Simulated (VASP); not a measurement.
Here is the system:

```
CELL_PARAMETERS angstrom
      0.00000     2.98500     2.98500
      2.98500     0.00000     2.98500
      2.98500     2.98500     0.00000
ATOMIC_POSITIONS crystal
  Eu 0.00000 0.00000 0.00000
  S  0.50000 0.50000 0.50000
```

Calculation: PBE GGA, VASP's PBE PAW potentials (set 64) (plane waves; VASP 6.6.1). Run with 400 eV cut-off, 7×7×7 Γ-centred mesh, first-order Methfessel-Paxton smearing of 0.30 eV, potentials Eu_2 S.

The 4f electrons are frozen in the core of the lanthanide potential, so 4f levels, which can set the real gap, and their magnetism are missing.

**Question.** Give the stress tensor in GPa (positive for a compressed cell).

**Answer.** 
```
-2.48   0.00   0.00
 0.00  -2.48   0.00
 0.00   0.00  -2.48
```
The pressure is its mean diagonal, -2.48 GPa.

The compound is EuS in the rock salt structure. The cell was not relaxed at this level. The run is one of a series of settings (ISMEAR = 1, SIGMA = 0.3 against the base run), some of them coarse on purpose.
